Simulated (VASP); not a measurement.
Method: PBEsol GGA, VASP's PBE PAW potentials (set 64) (plane waves; VASP).

The input files of a VASP run:

POSCAR:
```
CdIn2S4
7.6750840
  0.0000000000   0.7071067654   0.7071067654
  0.7071067654   0.0000000000   0.7071067654
  0.7071067654   0.7071067654   0.0000000000
Cd In S
2 4 8
direct
  0.0000000000   0.0000000000   0.0000000000
  0.2500000000   0.2500000000   0.2500000000
  0.6250000000   0.1250000000   0.6250000000
  0.1250000000   0.6250000000   0.6250000000
  0.6250000000   0.6250000000   0.1250000000
  0.6250000000   0.6250000000   0.6250000000
  0.3844009508   0.8467971477   0.3844009508
  0.4032028523   0.8655990492   0.8655990492
  0.3844009508   0.3844009508   0.8467971477
  0.8655990492   0.4032028523   0.8655990492
  0.3844009508   0.3844009508   0.3844009508
  0.8655990492   0.8655990492   0.8655990492
  0.8467971477   0.3844009508   0.3844009508
  0.8655990492   0.8655990492   0.4032028523
```

**KPOINTS**
```
Automatic mesh
0
gamma
  4 4 4
```

**INCAR**
```
SYSTEM = CdIn2S4
PREC = Accurate
ENCUT = 400
EDIFF = 1E-7
NELM = 100
ALGO = Normal
LREAL = Auto
LASPH = .TRUE.
ISMEAR = -5
GGA = PS
LMAXMIX = 4
LWAVE = .FALSE.
LCHARG = .TRUE.
LORBIT = 11
NEDOS = 601
ISIF = 2
LEFG = .TRUE.
```

POTCAR, in this order: Cd In_d S (PBE.64 set). Program: vasp_std.

Output of the run:

OSZICAR:
```
       N       E                     dE             d eps       ncg     rms          rms(c)
DAV:   1     0.124107417460E+04    0.12411E+04   -0.47642E+04  1184   0.155E+03
DAV:   2     0.147297096731E+03   -0.10938E+04   -0.10607E+04  1216   0.442E+02
DAV:   3    -0.462139128984E+02   -0.19351E+03   -0.18664E+03  1388   0.193E+02
DAV:   4    -0.609072982628E+02   -0.14693E+02   -0.14502E+02  1464   0.509E+01
DAV:   5    -0.615028860595E+02   -0.59559E+00   -0.59428E+00  1624   0.109E+01    0.192E+01
DAV:   6    -0.582172469526E+02    0.32856E+01   -0.62839E+00  1616   0.295E+01    0.131E+01
DAV:   7    -0.581623006888E+02    0.54946E-01   -0.46765E+00  1712   0.944E+00    0.553E+00
DAV:   8    -0.581368018951E+02    0.25499E-01   -0.90917E-01  1552   0.713E+00    0.203E+00
DAV:   9    -0.581202587623E+02    0.16543E-01   -0.75158E-02  1600   0.259E+00    0.619E-01
DAV:  10    -0.581208156440E+02   -0.55688E-03   -0.17116E-02  1528   0.717E-01    0.256E-01
DAV:  11    -0.581208088946E+02    0.67494E-05   -0.22894E-03  1536   0.352E-01    0.187E-01
DAV:  12    -0.581209262442E+02   -0.11735E-03   -0.32913E-04  1528   0.722E-02    0.564E-02
DAV:  13    -0.581209241015E+02    0.21426E-05   -0.40119E-04  1552   0.146E-01    0.339E-02
DAV:  14    -0.581209271376E+02   -0.30361E-05   -0.42809E-05  1392   0.305E-02    0.302E-02
DAV:  15    -0.581209263691E+02    0.76856E-06   -0.11499E-05  1472   0.170E-02    0.130E-02
DAV:  16    -0.581209273391E+02   -0.96999E-06   -0.25270E-06  1312   0.656E-03    0.470E-03
DAV:  17    -0.581209273136E+02    0.25511E-07   -0.12209E-07   864   0.260E-03
   1 F= -.58120927E+02 E0= -.58120927E+02  d E =0.000000E+00
```

### OUTCAR
```
------------------------ aborting loop because EDIFF is reached ----------------------------------------
  FORCE on cell =-STRESS in cart. coord.  units (eV):
  Direction    XX          YY          ZZ          XY          YZ          ZX
  --------------------------------------------------------------------------------------
  Total       -0.1148606     -0.1148606     -0.1148606     -0.0000000      0.0000000     -0.0000000
  in kB       -0.5756352     -0.5756352     -0.5756352     -0.0000000      0.0000000     -0.0000000
  external PRESSURE =      -0.5756352 kB  Pullay stress =       0.0000000 kB
  volume of cell :      319.69
      direct lattice vectors                 reciprocal lattice vectors
     0.000000000  5.427103821  5.427103821    -0.092130170  0.092130170  0.092130170
     5.427103821  0.000000000  5.427103821     0.092130170 -0.092130170  0.092130170
     5.427103821  5.427103821  0.000000000     0.092130170  0.092130170 -0.092130170
 POSITION                                       TOTAL-FORCE (eV/Angst)
 -----------------------------------------------------------------------------------
      0.00000      0.00000      0.00000        -0.000000     -0.000000     -0.000000
      2.71355      2.71355      2.71355        -0.000000     -0.000000     -0.000000
      4.07033      6.78388      4.07033        -0.000000     -0.000000     -0.000000
      6.78388      4.07033      4.07033        -0.000000     -0.000000     -0.000000
      4.07033      4.07033      6.78388        -0.000000     -0.000000     -0.000000
      6.78388      6.78388      6.78388        -0.000000     -0.000000     -0.000000
      6.68184      4.17237      6.68184         0.001652     -0.001652      0.001652
      9.39539      6.88592      6.88592         0.001652     -0.001652     -0.001652
      6.68184      6.68184      4.17237         0.001652      0.001652     -0.001652
      6.88592      9.39539      6.88592        -0.001652      0.001652     -0.001652
      4.17237      4.17237      4.17237        -0.001652     -0.001652     -0.001652
      9.39539      9.39539      9.39539         0.001652      0.001652      0.001652
      4.17237      6.68184      6.68184        -0.001652      0.001652      0.001652
      6.88592      6.88592      9.39539        -0.001652     -0.001652      0.001652
 -----------------------------------------------------------------------------------
    total drift:                               -0.000000     -0.000000      0.000000
  FREE ENERGIE OF THE ION-ELECTRON SYSTEM (eV)
  ---------------------------------------------------
  free  energy   TOTEN  =       -58.1209273136 eV

  energy  without entropy=      -58.1209273136  energy(sigma->0) =      -58.12092731

 total charge

# of ion       s       p       d       tot
------------------------------------------
    1        0.425   0.320   9.553  10.298
    2        0.425   0.320   9.553  10.298
    3        0.727   0.642   9.961  11.330
    4        0.727   0.642   9.961  11.330
    5        0.727   0.642   9.961  11.330
    6        0.727   0.642   9.961  11.330
    7        1.332   2.371   0.000   3.703
    8        1.332   2.371   0.000   3.703
    9        1.332   2.371   0.000   3.703
   10        1.332   2.371   0.000   3.703
   11        1.332   2.371   0.000   3.703
   12        1.332   2.371   0.000   3.703
   13        1.332   2.371   0.000   3.703
   14        1.332   2.371   0.000   3.703
--------------------------------------------------
tot         14.413  22.175  58.949  95.537
```
(Selected blocks of OUTCAR.)

The compound is CdIn2S4 in the spinel structure. It was relaxed first.
